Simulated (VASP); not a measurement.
# GdO (F-43m) in VASP: settings compared

The runs below take GdO through single point, with PBEsol, PBE.

Everything below comes from runs of VASP 6.6.1. Logs are shortened: lines on timing, memory, paths and dates and some standing lists are left out, and cuts for length are marked.

## Step 1: The cell of the first run

Symmetry: F-43m, No. 216, cubic system. Conventional cell: a = 5.400 Å, b = 5.400 Å, c = 5.400 Å, α = 90.00°, β = 90.00°, γ = 90.00°. Within 3.1 Å of Gd (site symmetry -43m) lie 4 O at 2.34 Å. O (site symmetry -43m) has 4 Gd at 2.34 Å within 3.1 Å.

## Step 2: Single point, PBEsol, collinear spin, ferromagnetic start

INCAR

```
SYSTEM = GdO
ALGO = Normal ; EDIFF = 1E-7
ENCUT = 520 ; GGA = PS
ISIF = 2 ; ISMEAR = -1
ISPIN = 2 ; LASPH = .True.
LCHARG = .False. ; LMAXMIX = 6
LORBIT = 11 ; LREAL = .False.
LWAVE = .False. ; MAGMOM = 7 0
NBANDS = 23 ; NELM = 150
PREC = Accurate ; SIGMA = 0.05
```

KPOINTS

```
k-points
0
Gamma
  9 9 9
  0 0 0
```

POSCAR

```
GdO
1.0
    0.0000000000      2.7000000000      2.7000000000
    2.7000000000      0.0000000000      2.7000000000
    2.7000000000      2.7000000000      0.0000000000
Gd O
1 1
Direct
    0.0000000000      0.0000000000      0.0000000000
    0.2500000000      0.2500000000      0.2500000000
```

Potentials or basis: VASP PAW PBE potentials, release 64 (Gd, O).

On the command line:

```bash
$ cat potpaw_PBE.64/Gd/POTCAR potpaw_PBE.64/O/POTCAR > POTCAR
$ mpirun -np 1 vasp_std > vasp.out
```

OUTCAR:

```text
SYSTEM = GdO
   EDIFF = 1E-7
   ENCUT = 520
   GGA = PS
   ISIF = 2
   ISMEAR = -1
   ISPIN = 2
   LASPH = .True.
   LORBIT = 11
   LREAL = .False.
   NELM = 150
   PREC = Accurate

 ion  position               nearest neighbor table
   1  0.000  0.000  0.000-   2 2.34   2 2.34   2 2.34   2 2.34
   2  0.250  0.250  0.250-   1 2.34   1 2.34   1 2.34   1 2.34

  LATTYP: Found a face centered cubic cell.
 ALAT       =     5.4000000000

  Lattice vectors:

 A1 = (   0.0000000000,   2.7000000000,   2.7000000000)
 A2 = (   2.7000000000,   0.0000000000,   2.7000000000)
 A3 = (   2.7000000000,   2.7000000000,   0.0000000000)

Analysis of symmetry for initial positions (statically):
=====================================================================
 Subroutine PRICEL returns:
 Original cell was already a primitive cell.

 Routine SETGRP: Setting up the symmetry group for a
 face centered cubic supercell.

 Subroutine GETGRP returns: Found 24 space group operations
 (whereof 24 operations were pure point group operations)
 out of a pool of 48 trial point group operations.

The static configuration has the point symmetry T_d .

Analysis of symmetry for dynamics (positions and initial velocities):
=====================================================================
 Subroutine PRICEL returns:
 Original cell was already a primitive cell.

 Routine SETGRP: Setting up the symmetry group for a
 face centered cubic supercell.

 Subroutine GETGRP returns: Found 24 space group operations
 (whereof 24 operations were pure point group operations)
 out of a pool of 48 trial point group operations.

The dynamic configuration has the point symmetry T_d .

Analysis of structural, dynamic, and magnetic symmetry:
=====================================================================
 Subroutine PRICEL returns:
 Original cell was already a primitive cell.

 Routine SETGRP: Setting up the symmetry group for a
 face centered cubic supercell.

 Subroutine GETGRP returns: Found 24 space group operations
 (whereof 24 operations were pure point group operations)
 out of a pool of 48 trial point group operations.

The overall configuration has the point symmetry T_d .

 Subroutine INISYM returns: Found 24 space group operations
 (whereof 24 operations are pure point group operations),
 and found     1 'primitive' translations

----------------------------------------------------------------------------------------

                                     Primitive cell

  volume of cell :      39.3660

  direct lattice vectors                    reciprocal lattice vectors
     0.000000000  2.700000000  2.700000000    -0.185185185  0.185185185  0.185185185
     2.700000000  0.000000000  2.700000000     0.185185185 -0.185185185  0.185185185
     2.700000000  2.700000000  0.000000000     0.185185185  0.185185185 -0.185185185

  length of vectors
     3.818376618  3.818376618  3.818376618     0.320750150  0.320750150  0.320750150

  position of ions in fractional coordinates (direct lattice)
     0.000000000  0.000000000  0.000000000
     0.250000000  0.250000000  0.250000000

  ion indices of the primitive-cell ions
   primitive index   ion index
                 1           1
                 2           2

----------------------------------------------------------------------------------------

 KPOINTS: k-points

Automatic generation of k-mesh.
 Grid dimensions read from file:
 generate k-points for:    9    9    9

 Generating k-lattice:

  Cartesian coordinates                     Fractional coordinates (reciprocal lattice)
    -0.020576132  0.020576132  0.020576132     0.111111111  0.000000000  0.000000000
     0.020576132 -0.020576132  0.020576132     0.000000000  0.111111111  0.000000000
     0.020576132  0.020576132 -0.020576132     0.000000000  0.000000000  0.111111111

  Length of vectors
     0.035638906  0.035638906  0.035638906

  Shift w.r.t. Gamma in fractional coordinates (k-lattice)
     0.000000000  0.000000000  0.000000000

 Subroutine IBZKPT returns following result:
 ===========================================

 Found     35 irreducible k-points:

 Following reciprocal coordinates:
            Coordinates               Weight
  0.000000  0.000000  0.000000      1.000000
  0.111111  0.000000  0.000000      8.000000
  0.222222  0.000000  0.000000      8.000000
  0.333333  0.000000  0.000000      8.000000
  0.444444  0.000000  0.000000      8.000000
  0.111111  0.111111  0.000000      6.000000
[... 16 lines left out ...]
 -0.333333  0.333333  0.000000     12.000000
  0.444444  0.444444  0.000000      6.000000
 [... further k-points ...]
   k-points           NKPTS =     35   k-points in BZ     NKDIM =     35   number of bands    NBANDS=     23
   number of dos      NEDOS =    301   number of ions     NIONS =      2
   total plane-waves  NPLWV =  21952
   dimension x,y,z NGX =    28 NGY =   28 NGZ =   28
   dimension x,y,z NGXF=    56 NGYF=   56 NGZF=   56
   ions per type =               1   1
   NGX,Y,Z   is equivalent  to a cutoff of  12.19, 12.19, 12.19 a.u.
   NGXF,Y,Z  is equivalent  to a cutoff of  24.38, 24.38, 24.38 a.u.
 SYSTEM =  GdO
   PREC   = accura    normal or accurate (medium, high low for compatibility)
   ISTART =      0    job   : 0-new  1-cont  2-samecut
   ICHARG =      2    charge: 1-file 2-atom 10-const
   ISPIN  =      2    spin polarized calculation?
   LNONCOLLINEAR =      F non collinear calculations
   LSORBIT =      F    spin-orbit coupling
   LASPH  =      T    aspherical Exc in radial PAW
   ENCUT  =  520.0 eV  38.22 Ry    6.18 a.u.   7.10  7.10  7.10*2*pi/ulx,y,z
   NELM   =    150;   NELMIN=  2; NELMDL= -5     # of ELM steps
   EDIFF  = 0.1E-06   stopping-criterion for ELM
   LREAL  =      F    real-space projection
   EDIFFG = 0.1E-05   stopping-criterion for IOM
   NSW    =      0    number of steps for IOM
   IBRION =     -1    ionic relax: 0-MD 1-quasi-New 2-CG
   NFREE  =      0    steps in history (QN), initial steepest desc. (CG)
   ISIF   =      2    stress and relaxation
   ISYM   =      2    0-nonsym 1-usesym 2-fastsym
   POTIM  = 0.5000    time-step for ionic-motion
   TEBEG  =    0.0;   TEEND  =   0.0 temperature during run
   PSTRESS=    0.0 pullay stress
   NELECT =      24.0000    total number of electrons
   NUPDOWN=      -1.0000    fix difference up-down
   EMIN   =  10.00;   EMAX   =-10.00  energy-range for DOS
   EFERMI =   0.00;   METHOD = LEGACY
   ISMEAR =    -1;   SIGMA  =   0.05  broadening in eV -4-tet -1-fermi 0-gaus
   EFERMI_NEDOS =   21; number of points for ismear=-14 and -15
   IALGO  =     38    algorithm
   IMIX   =      4    mixing-type and parameters
     AMIX     =   0.40;   BMIX     =  1.00
     AMIX_MAG =   1.60;   BMIX_MAG =  1.00
  volume/ion in A,a.u.               =      19.68       132.83
  Fermi-wavevector in a.u.,A,eV,Ry     =   1.388156  2.623234 26.218100  1.926976
  Thomas-Fermi vector in A             =   2.512309
   LORBIT       =     11    0 simple, 1 ext, 2 COOP (PROOUT), +10 PAW based schemes
   GGA     = PS    functional components
   LHFCALC =     F    Hartree Fock is set to
   AEXX    =    0.0000 exact exchange contribution
   IVDW    =     0    specifies the selected vdW correction
   LEPSILON=     F    determine dielectric tensor
   LRPA    =     F    only Hartree local field effects (RPA)
 spin polarized calculation
  energy-cutoff  :      520.00
  volume of cell :       39.37
 maximum number of plane-waves:      1070
   NGX = 15   NGY = 15   NGZ = 15

 number of electron      23.9999989 magnetization       7.5197228

 Free energy of the ion-electron system (eV)
  ---------------------------------------------------
  ext. energy  EPLUGINS =         0.00000000
  ---------------------------------------------------
  free energy    TOTEN  =       -22.69567060 eV

  energy without entropy =      -22.67896821  energy(sigma->0) =      -22.68731940

 E-fermi :   3.9515     XC(G=0): -10.2967

 val. band max:        3.9195381210   @ k =   0.3333   0.2222   0.0000
 cond. band min:       3.9884144672   @ k =   0.3333   0.2222   0.0000
 fundamental gap:      0.0688763462
 Fermi energy:         3.9514803804

 spin component 1

 k-point     1 :       0.0000    0.0000    0.0000
  band No.  band energies     occupation
      1     -41.5151      1.00000
      2     -18.7970      1.00000
      3     -18.7970      1.00000
      4     -18.7970      1.00000
      5     -15.4314      1.00000
      6      -2.0000      1.00000
[... 15 lines left out ...]
     22      15.1213      0.00000
     23      15.3604      0.00000
[... 575 lines left out ...]
      1     -41.4653      1.00000
      2     -19.7798      1.00000
      3     -18.9934      1.00000
      4     -18.9934      1.00000
      5     -14.4275      1.00000
      6      -2.5432      1.00000
[... 15 lines left out ...]
     22      13.2154      0.00000
     23      14.1780      0.00000

 [... further k-points ...]

 spin component 2

 k-point     1 :       0.0000    0.0000    0.0000
  band No.  band energies     occupation
      1     -38.3777      1.00000
      2     -16.4751      1.00000
      3     -16.4751      1.00000
      4     -16.4751      1.00000
      5     -15.3931      1.00000
      6      -1.6478      1.00000
[... 15 lines left out ...]
     22      16.2663      0.00000
     23      16.2703      0.00000
[... 575 lines left out ...]
      1     -38.3111      1.00000
      2     -18.1287      1.00000
      3     -16.7258      1.00000
      4     -16.7258      1.00000
      5     -13.7739      1.00000
      6      -2.1864      1.00000
[... 15 lines left out ...]
     22      14.5291      0.00000
     23      15.2732      0.00000

 [... further k-points ...]

------------------------ aborting loop because EDIFF is reached ----------------------------------------

  FORCE on cell =-STRESS in cart. coord.  units (eV):
  Direction    XX          YY          ZZ          XY          YZ          ZX
  --------------------------------------------------------------------------------------
  -------------------------------------------------------------------------------------
  Total       -1.0790663     -1.0790663     -1.0790663     -0.0000000     -0.0000000      0.0000000
  in kB      -43.9174803    -43.9174803    -43.9174803     -0.0000000     -0.0000000      0.0000000
  external PRESSURE =     -43.9174803 kB  Pullay stress =       0.0000000 kB

 VOLUME and BASIS-vectors are now :
 -----------------------------------------------------------------------------
  energy-cutoff  :      520.00
  volume of cell :       39.37
      direct lattice vectors                 reciprocal lattice vectors
     0.000000000  2.700000000  2.700000000    -0.185185185  0.185185185  0.185185185
     2.700000000  0.000000000  2.700000000     0.185185185 -0.185185185  0.185185185
     2.700000000  2.700000000  0.000000000     0.185185185  0.185185185 -0.185185185

 POSITION                                       TOTAL-FORCE (eV/Angst)
 -----------------------------------------------------------------------------------
      0.00000      0.00000      0.00000         0.000000      0.000000     -0.000000
      1.35000      1.35000      1.35000        -0.000000     -0.000000      0.000000
 -----------------------------------------------------------------------------------
    total drift:                                0.000000      0.000000      0.000000

  FREE ENERGIE OF THE ION-ELECTRON SYSTEM (eV)
  ---------------------------------------------------
  free  energy   TOTEN  =       -22.6956705952 eV

  energy  without entropy=      -22.6789682088  energy(sigma->0) =      -22.68731940

 total charge

# of ion       s       p       d       f       tot
--------------------------------------------------
    1        2.031   5.615   0.477   7.076  15.199
    2        1.564   3.406   0.000   0.000   4.970
--------------------------------------------------
tot          3.595   9.021   0.477   7.076  20.169

 magnetization (x)

# of ion       s       p       d       f       tot
--------------------------------------------------
    1        0.002  -0.049   0.177   6.736   6.866
    2        0.002  -0.030   0.000   0.000  -0.028
--------------------------------------------------
tot          0.003  -0.078   0.177   6.736   6.838
```

Wall time 52 s (1 thread of Intel Xeon 6975P-C (Granite Rapids), shared host); peak memory 0.21 GiB.

Results:

| Item | Value |
| --- | --- |
| Free energy | -22.6957 eV |
| Pressure | -4.4 GPa |
| Net moment | 7.52 μB per cell |
| Site moments | Gd +6.87; O -0.03 μB |
| Valence electrons inside the program's atomic spheres | Gd 15.20; O 4.97 |

Caveat: the PAW data sets were made with another functional, which shifts forces and pressure a little; spin-orbit coupling is left out, which moves the levels of the heavy elements; a cell with one magnetic atom can't hold antiferromagnetic order, which such compounds often take; without U or exact exchange the f levels are misplaced, which can shift volumes.

## Step 3: Single point, PBE, collinear spin, ferromagnetic start

INCAR

```
PREC = Accurate
ENCUT = 520
EDIFF = 1E-6
ISMEAR = -1
SIGMA = 0.05
LREAL = False
LASPH = True
NELM = 150
ALGO = Normal
ISIF = 2
LWAVE = False
LCHARG = False
ISPIN = 2
MAGMOM = -5.69 0
LORBIT = 11
LMAXMIX = 6
GGA = PE
NBANDS = 23
```

KPOINTS

```
Automatic mesh
0
Gamma
  9 9 9
```

POSCAR is that of step 2.

Potentials or basis: VASP PAW PBE potentials, release 64 (Gd, O).

On the command line:

```bash
$ cat potpaw_PBE.64/Gd/POTCAR potpaw_PBE.64/O/POTCAR > POTCAR
$ mpirun -np 1 vasp_std > vasp.out
```

Wall time 52 s (1 thread of Intel Xeon 6975P-C (Granite Rapids), shared host); peak memory 0.21 GiB.

Results (log left out):

| Item | Value |
| --- | --- |
| Free energy | -22.0568 eV |
| Pressure | -0.5 GPa |
| Net moment | -7.57 μB per cell |
| Site moments | Gd -6.87; O +0.02 μB |
| Valence electrons inside the program's atomic spheres | Gd 15.21; O 5.00 |

Levels at points of the mesh, in eV from the Fermi level:
Spin up:
| k point | band 6 | band 7 | band 8 | band 9 | band 10 | band 11 |
| --- | --- | --- | --- | --- | --- | --- |
| (0.00, 0.00, 0.00) | -5.57 | -5.57 | -5.57 | -1.41 | 0.40 | 0.40 |
Spin down:
| k point | band 14 | band 15 | band 16 | band 17 | band 18 | band 19 |
| --- | --- | --- | --- | --- | --- | --- |
| (0.00, 0.00, 0.00) | -4.67 | -4.67 | -2.20 | 2.58 | 2.58 | 4.51 |

Caveat: spin-orbit coupling is left out, which moves the levels of the heavy elements; a cell with one magnetic atom can't hold antiferromagnetic order, which such compounds often take; without U or exact exchange the f levels are misplaced, which can shift volumes. The state reached can hang on the start; a lower one may exist.

## Step 4: Single point, PBE, collinear spin, ferromagnetic start

INCAR

```
SYSTEM = GdO
PREC = Accurate
ENCUT = 520
EDIFF = 1E-6
ISMEAR = -1
SIGMA = 0.05
LREAL = .FALSE.
LASPH = .TRUE.
NELM = 150
ALGO = Normal
ISIF = 2
LWAVE = .FALSE.
LCHARG = .TRUE.
ISPIN = 2
MAGMOM = 8.5 0
LORBIT = 11
LMAXMIX = 6
GGA = PE
LELF = .TRUE.
LVHAR = .TRUE.
NBANDS = 23
```

KPOINTS

```
regular mesh
0
G
  9 9 9
  0 0 0
```

POSCAR is that of step 3.

On the command line:

```bash
$ cat potpaw_PBE.64/Gd/POTCAR potpaw_PBE.64/O/POTCAR > POTCAR
$ mpirun -np 1 vasp_std > vasp.out
```

Wall time 48 s (1 thread of Intel Xeon 6975P-C (Granite Rapids), shared host); peak memory 0.2 GiB.

It converged, with:

```
Free energy                                           : -22.0568 eV
Pressure                                              : -0.6 GPa
Net moment                                            : 7.57 μB per cell
Site moments                                          : Gd +6.87; O -0.02 μB
Valence electrons inside the program's atomic spheres : Gd 15.21; O 5.00
```

Levels at points of the mesh, in eV from the Fermi level:
Spin up:
```tsv
k point	band 14	band 15	band 16	band 17	band 18	band 19
(0.00, 0.00, 0.00)	-4.67	-4.67	-2.20	2.58	2.58	4.51
```
Spin down:
```
           k point  band 4  band 5  band 6  band 7  band 8  band 9  band 10  band 11  band 12  band 13
(0.00, 0.00, 0.00)  -20.49  -19.42   -5.57   -5.57   -5.57   -1.42     0.40     0.40     0.40     0.60
```

Caveat: spin-orbit coupling is left out, which moves the levels of the heavy elements; a cell with one magnetic atom can't hold antiferromagnetic order, which such compounds often take; without U or exact exchange the f levels are misplaced, which can shift volumes. With open d or f shells a metallic result of PBE can be an artefact of self-interaction; +U or a hybrid may open a gap.
